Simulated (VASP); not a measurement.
## TaSi (relaxed from the WC structure, space group P-6m2): computed properties

Computed with PBEsol GGA, VASP's PBE PAW potentials (set 64) (plane waves; VASP).

```yaml
space_group: P-6m2 (187)
cell: a = b = 3.0089 Å, c = 3.9980 Å, α = β = 90.00°, γ = 120.00°
volume_per_atom: 15.67 Å^3/atom
band gap (over mesh and band path): none (metal, semimetal or under 0.01 eV)
band_gap_with_spin_orbit_coupling: none (metallic)
density: 11.07 g/cm³
optical Γ-point spectrum: 230 (×2), 417 cm⁻¹
C11: 141 GPa
C12: 226 GPa
C13: 184 GPa
C33: 341 GPa
C44: 146 GPa
C66: -42.6 GPa
```

```xyz
2
Lattice="3.0089 0.0000 0.0000 -1.5045 2.6058 0.0000 0.0000 0.0000 3.9980" Properties=species:S:1:pos:R:3 pbc="T T T"
Ta     0.0000     0.0000     0.0000
Si     1.5045     0.8686     1.9990
```

Finite-difference elastic constants of metals are sensitive to mesh and smearing; shear constants can be off by tens of GPa. Unless said otherwise, spin-orbit coupling is left out, though it shifts the bands of the heavy elements here.

The structure was generated: TaSi was put into the WC type (P-6m2), which need not be its known phase. It was relaxed first, which changed the volume by -12 %. Symmetry was kept, so the relaxation couldn't find distortions that lower it. The negative C66 (C11 < C12) means that, as computed, this cell is elastically unstable to shear in the basal plane, so it isn't a stable phase. The electron count is odd and the run is not spin-polarised, which forces a metal.
